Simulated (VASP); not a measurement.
All values below come from PBE GGA, VASP's PBE PAW potentials (set 64) (plane waves; VASP).

The input files of a VASP run:

### POSCAR
```
TiTe2
1
    3.8770170000     0.0000000000     0.0000000000
   -1.9385090000     3.3575950000     0.0000000000
    0.0000000000     0.0000000000    17.1706300000
Ti Te
1 2
Direct
  0.0024600000  -0.0020670000   0.5029480000
  0.3177570000   0.6713910000   0.5922440000
  0.6797830000   0.3306770000   0.4048080000
```

**INCAR**
```
SYSTEM = TiTe2
PREC = Accurate; ENCUT = 300; LREAL = .FALSE.
LASPH = .TRUE.
EDIFF = 1E-6; NELM = 100; ALGO = Normal
LMAXMIX = 4
ISMEAR = 0; SIGMA = 0.1
GGA = PE
ISIF = 2
LWAVE = .FALSE.; LCHARG = .FALSE.
```

### KPOINTS
```
K-points
0
Gamma
5 5 1
0 0 0
```

POTCAR, in this order: Ti_sv Te (PBE.64 set). Program: vasp_std.

The atoms of this TiTe2 sheet were moved at random off their symmetric sites and are not relaxed. The cell holds a wide vacuum, so values per volume refer to the whole cell. Unless said otherwise, spin-orbit coupling is left out, though it shifts the bands of the heavy elements here.

### Question
Predict the energy per atom (σ→0), largest force, band gap (on the k-mesh).

### Answer

| Property | Value |
|---|---|
| energy per atom (σ→0) | -5.339 eV/atom |
| band gap (on the k-mesh) | none (metal, semimetal or under 0.01 eV) |
| largest force | 1.170 eV/Å |

File OSZICAR:
```
...
DAV:  18    -0.160223981081E+02   -0.36512E-04   -0.24404E-06   432   0.924E-03    0.135E-02
DAV:  19    -0.160224518156E+02   -0.53708E-04   -0.11324E-05   480   0.235E-02    0.809E-03
DAV:  20    -0.160224813926E+02   -0.29577E-04   -0.10685E-06   376   0.601E-03    0.713E-03
DAV:  21    -0.160224927518E+02   -0.11359E-04   -0.58167E-07   344   0.354E-03    0.374E-03
DAV:  22    -0.160224965215E+02   -0.37697E-05   -0.31755E-07   304   0.380E-03    0.173E-03
DAV:  23    -0.160224978183E+02   -0.12967E-05   -0.14649E-07   264   0.201E-03    0.624E-04
DAV:  24    -0.160224982387E+02   -0.42039E-06   -0.29938E-08   216   0.937E-04
   1 F= -.16022498E+02 E0= -.16016731E+02  d E =-.115342E-01
```

The cell is a sheet with vacuum, built from a generated structure.
